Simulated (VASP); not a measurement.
# Ti19Al5 in VASP: further runs

Runs on Ti19Al5. Level: PBE. Tasks: single point.

Program: VASP 6.6.1. These are calculated values, not measurements. Logs are shortened: lines on timing, memory, paths and dates and some standing lists are left out, and cuts for length are marked.

## Step 1: The cell of the first run

The cell holds a disordered packing, 24 atoms: a = 7.771 Å, b = 7.671 Å, c = 7.440 Å, α = 89.57°, β = 86.51°, γ = 91.90°.

## Step 2: Single point, PBE

Contents of INCAR:

```
SYSTEM = Ti19Al5
  PREC = Accurate
  ENCUT = 520
  EDIFF = 1E-7
  ISMEAR = -1
  SIGMA = 0.2163
  LREAL = Auto
  LASPH = .TRUE.
  NELM = 80
  ALGO = Normal
  ISIF = 2
  LWAVE = .FALSE.
  LCHARG = .TRUE.
  GGA = PE
  LELF = .TRUE.
  LVHAR = .TRUE.
  NBANDS = 140
  ISYM = 0
```

Contents of KPOINTS:

```
Automatic mesh
0
Gamma
  1 1 1
  0.25 0.25 0.25
```

Contents of POSCAR:

```
Ti19Al5
1.0
    7.7665530000     -0.1286440000      0.2320170000
   -0.1286440000      7.6697090000      0.0303640000
    0.2320170000      0.0303640000      7.4366650000
Ti Al
19 5
Direct
    0.8954483030      0.3935693040      0.2764134774
    0.4052869954      0.1899460683      0.3420718837
    0.7942480244      0.9292872908      0.8387612023
    0.3733813737      0.2605413517      0.7391952033
    0.0335011580      0.7529122420      0.1537651265
    0.0525671383      0.1624826498      0.2152814342
    0.6408605077      0.2352236532     -0.0394582603
    0.2743138416      0.3686290571      0.0928808105
    1.0345486562      0.3456040718      0.9022137211
    0.7862835368      0.7105098552      0.4544799223
    0.1686799867      0.7558924368      0.5622000531
    0.5558871887      0.8836003628      0.5604958783
    0.1394352308      0.9787164804      0.9600153979
    0.4312055319      0.8395006806      0.2238202726
    0.7186727740      0.9588281966      0.2037837982
    0.1096972702      0.4100504358      0.5299821354
    0.7586094335      0.2416416890      0.5267130504
    0.3122374989      0.5830144554      0.8635971825
    0.6787283154      0.6255842308      0.0748359988
    0.4802235014      0.5226588578      0.4580597580
    0.9349207464      0.6247090473      0.8493064872
    0.0281737347      0.0828579754      0.6052503797
    0.6317415486      0.5310229813      0.7808595976
    0.4863051112      0.8860465388      0.9040680238
```

Potentials or basis: VASP PAW PBE potentials, release 64 (Ti_sv, Al).

The run is started by

```sh
$ cat potpaw_PBE.64/Ti_sv/POTCAR potpaw_PBE.64/Al/POTCAR > POTCAR
$ mpirun -np 1 vasp_std > vasp.out
```

OUTCAR:

```text
SYSTEM = Ti19Al5
   PREC = Accurate
   ENCUT = 520
   EDIFF = 1E-7
   ISMEAR = -1
   LREAL = Auto
   LASPH = .TRUE.
   NELM = 80
   ISIF = 2
   GGA = PE
   ISYM = 0

 ion  position               nearest neighbor table
   1  0.895  0.394  0.276-   6 2.22  17 2.37  16 2.59  10 2.90
   2  0.405  0.190  0.342-   8 2.58  20 2.76  14 2.84
   3  0.794  0.929  0.839-  24 2.42  21 2.61  22 2.67  15 2.76   7 2.80  12 2.88  13 2.90
   4  0.373  0.261  0.739-  18 2.69   7 2.74   8 2.83  23 2.87  16 2.91  20 2.95
   5  0.034  0.753  0.154-  13 2.34  21 2.62  10 2.87
   6  0.053  0.162  0.215-   1 2.22   8 2.43  13 2.45   9 2.72  22 2.95
   7  0.641  0.235  0.961-  23 2.63   4 2.74   3 2.80  15 2.88  24 2.94
   8  0.274  0.369  0.093-  18 2.36   9 2.41   6 2.43   2 2.58   4 2.83
   9  0.035  0.346  0.902-  21 2.34   8 2.41   6 2.72  18 2.78  16 2.83  22 3.00
  10  0.786  0.711  0.454-  12 2.36  20 2.74  15 2.74   5 2.87   1 2.90  23 2.95
  11  0.169  0.756  0.562-  16 2.69  22 2.78  21 2.87  18 2.90  20 3.12
  12  0.556  0.884  0.560-  10 2.36  24 2.58  14 2.76   3 2.88  15 2.91  20 2.93
  13  0.139  0.979  0.960-   5 2.34   6 2.45  24 2.82   3 2.90  22 2.94
  14  0.431  0.840  0.224-  15 2.38  24 2.41  19 2.76  12 2.76   2 2.84  20 3.03
  15  0.719  0.959  0.204-  14 2.38  10 2.74  19 2.75   3 2.76   7 2.88  12 2.91  24 3.00
  16  0.110  0.410  0.530-   1 2.59  22 2.62  11 2.69   9 2.83   4 2.91  20 2.99
  17  0.759  0.242  0.527-   1 2.37  22 2.55  23 3.08
  18  0.312  0.583  0.864-   8 2.36  23 2.57  24 2.68   4 2.69   9 2.78  11 2.90  21 2.97
  19  0.679  0.626  0.075-  23 2.36  21 2.52  15 2.75  14 2.76  24 2.87
  20  0.480  0.523  0.458-  10 2.74  23 2.74   2 2.76  12 2.93   4 2.95  16 2.99  14 3.03  11 3.12

  21  0.935  0.625  0.849-   9 2.34  23 2.52  19 2.52   3 2.61   5 2.62  11 2.87  18 2.97
  22  0.028  0.083  0.605-  17 2.55  16 2.62   3 2.67  11 2.78  13 2.94   6 2.95   9 3.00
  23  0.632  0.531  0.781-  19 2.36  21 2.52  18 2.57   7 2.63  20 2.74   4 2.87  10 2.95  17 3.08
                            24 3.11
  24  0.486  0.886  0.904-  14 2.41   3 2.42  12 2.58  18 2.68  13 2.82  19 2.87   7 2.94  15 3.00
                            23 3.11

IMPORTANT INFORMATION: All symmetrisations will be switched off!
NOSYMM: (Re-)initialisation of all symmetry stuff for point group C_1.

----------------------------------------------------------------------------------------

                                     Primitive cell

  volume of cell :     442.4364

  direct lattice vectors                    reciprocal lattice vectors
     7.766553000 -0.128644000  0.232017000     0.128913747  0.002178228 -0.004030882
    -0.128644000  7.669709000  0.030364000     0.002178228  0.130421956 -0.000600473
     0.232017000  0.030364000  7.436665000    -0.004030882 -0.000600473  0.134597090

  length of vectors
     7.771082722  7.670847893  7.440345434     0.128995143  0.130441526  0.134658773

  position of ions in fractional coordinates (direct lattice)
     0.895448303  0.393569304  0.276413477
[... 112 lines left out ...]
   EFERMI =   0.00;   METHOD = LEGACY
   ISMEAR =    -1;   SIGMA  =   0.22  broadening in eV -4-tet -1-fermi 0-gaus
   EFERMI_NEDOS =   21; number of points for ismear=-14 and -15
   IALGO  =     38    algorithm
   IMIX   =      4    mixing-type and parameters
     AMIX     =   0.40;   BMIX     =  1.00
     AMIX_MAG =   1.60;   BMIX_MAG =  1.00
  volume/ion in A,a.u.               =      18.43       124.40
  Fermi-wavevector in a.u.,A,eV,Ry     =   1.340685  2.533527 24.455592  1.797435
  Thomas-Fermi vector in A             =   2.468978
   LORBIT       =      0    0 simple, 1 ext, 2 COOP (PROOUT), +10 PAW based schemes
   GGA     = PE    functional components
   LHFCALC =     F    Hartree Fock is set to
   AEXX    =    0.0000 exact exchange contribution
   IVDW    =     0    specifies the selected vdW correction
   LEPSILON=     F    determine dielectric tensor
   LRPA    =     F    only Hartree local field effects (RPA)
 non-spin polarized calculation
  energy-cutoff  :      520.00
  volume of cell :      442.44
 maximum number of plane-waves:     11931
 NGX is ok and might be reduce to    60
   NGX = 29   NGY = 29   NGZ = 27

 number of electron     242.9999995 magnetization

 Free energy of the ion-electron system (eV)
  ---------------------------------------------------
  ext. energy  EPLUGINS =         0.00000000
  ---------------------------------------------------
  free energy    TOTEN  =      -161.54162057 eV

  energy without entropy =     -156.18582948  energy(sigma->0) =     -158.86372502

 E-fermi :   7.2441     XC(G=0): -10.8127

 val. band max:        7.1985310752   @ k =   0.2500   0.2500   0.2500
 cond. band min:       7.2532778594   @ k =   0.2500   0.2500   0.2500
 fundamental gap:      0.0547467842
 Fermi energy:         7.2441176748

 k-point     1 :       0.2500    0.2500    0.2500
  band No.  band energies     occupation
      1     -49.7465      2.00000
      2     -49.6403      2.00000
      3     -49.6020      2.00000
      4     -49.4947      2.00000
      5     -49.4756      2.00000
      6     -49.4344      2.00000
[... 125 lines left out ...]
    132       7.7872      0.15021
    133       7.8671      0.10630
 [bands above 133 left out]

------------------------ aborting loop because EDIFF is reached ----------------------------------------

  FORCE on cell =-STRESS in cart. coord.  units (eV):
  Direction    XX          YY          ZZ          XY          YZ          ZX
  --------------------------------------------------------------------------------------
  -------------------------------------------------------------------------------------
  Total        3.0252939      1.2071389      8.5411834     -4.1569053     -5.7145012     -4.0435153
  in kB       10.9553763      4.3713639     30.9298474    -15.0532358    -20.6936957    -14.6426210
  external PRESSURE =      15.4188626 kB  Pullay stress =       0.0000000 kB

 VOLUME and BASIS-vectors are now :
 -----------------------------------------------------------------------------
  energy-cutoff  :      520.00
  volume of cell :      442.44
      direct lattice vectors                 reciprocal lattice vectors
     7.766553000 -0.128644000  0.232017000     0.128913747  0.002178228 -0.004030882
    -0.128644000  7.669709000  0.030364000     0.002178228  0.130421956 -0.000600473
     0.232017000  0.030364000  7.436665000    -0.004030882 -0.000600473  0.134597090

 POSITION                                       TOTAL-FORCE (eV/Angst)
 -----------------------------------------------------------------------------------
      6.96805      2.91176      2.27530        -1.278100      2.365774     -2.016912
      3.20261      1.41508      2.64368         0.418383     -0.790038      0.177709
      6.24363      7.05066      6.45008         1.344793      0.089735     -0.391942
      3.03787      1.97269      5.59169         0.000125     -1.045608     -1.076694
      0.19901      5.77498      1.17413         0.065522     -1.193707      1.468065
      0.43731      1.24597      1.61811        -0.594303     -2.348582      2.030514
[... 16 lines left out ...]
      5.01931      4.01523      5.96969         0.052386     -0.240379     -3.307042
      3.87269      6.76061      6.86299        -1.241364      0.757043     -0.667275
 -----------------------------------------------------------------------------------
    total drift:                               -0.023021     -0.023803      0.000489

  FREE ENERGIE OF THE ION-ELECTRON SYSTEM (eV)
  ---------------------------------------------------
  free  energy   TOTEN  =      -161.5416205674 eV

  energy  without entropy=     -156.1858294752  energy(sigma->0) =     -158.86372502
```

It took 4.1 min on 1 thread of Intel Xeon Platinum 8488C (Sapphire Rapids), shared host; peak memory 0.47 GiB.

Results:

- Free energy: -161.5416 eV
- Pressure: 1.5 GPa
- Largest force: 3.361 eV/Å
- Band gap on the k mesh: zero (an odd number of electrons rules out a gap without spin polarisation)

Forces in eV/Å, atoms in the order of the input:
```
Ti  -1.278  2.366 -2.017
Ti   0.418 -0.790  0.178
Ti   1.345  0.090 -0.392
Ti   0.000 -1.046 -1.077
Ti   0.066 -1.194  1.468
Ti  -0.594 -2.349  2.031
Ti   0.104 -0.202  0.873
Ti   1.907  0.869  1.778
Ti  -1.212 -2.783 -0.649
Ti   1.955 -0.418  0.116
Ti   0.482  0.523  0.065
Ti  -1.407  0.735 -0.055
Ti   1.152  0.056 -2.204
Ti  -2.402 -1.075  1.781
Ti   1.799  1.780  0.023
Ti   0.641  0.457  0.014
Ti  -1.981 -0.272  1.186
Ti  -1.138  1.270 -0.484
Ti  -0.411 -0.151  3.325
Al  -0.519  0.186 -0.037
Al   0.928  2.093 -1.924
Al   1.334 -0.662 -0.024
Al   0.052 -0.240 -3.307
Al  -1.241  0.757 -0.667
```

Levels at points of the mesh, in eV from the Fermi level:
| k point | band 117 | band 118 | band 119 | band 120 | band 121 | band 122 | band 123 | band 124 | band 125 | band 126 |
| --- | --- | --- | --- | --- | --- | --- | --- | --- | --- | --- |
| (0.25, 0.25, 0.25) | -0.27 | -0.19 | -0.15 | -0.10 | -0.05 | 0.01 | 0.10 | 0.13 | 0.17 | 0.21 |

Caveat: the k points lie up to 0.85 Å⁻¹ apart, too coarse for converged energies and pressures of a metal; the atoms stand as in a frame of molecular dynamics.

[end of part 1 of 2]
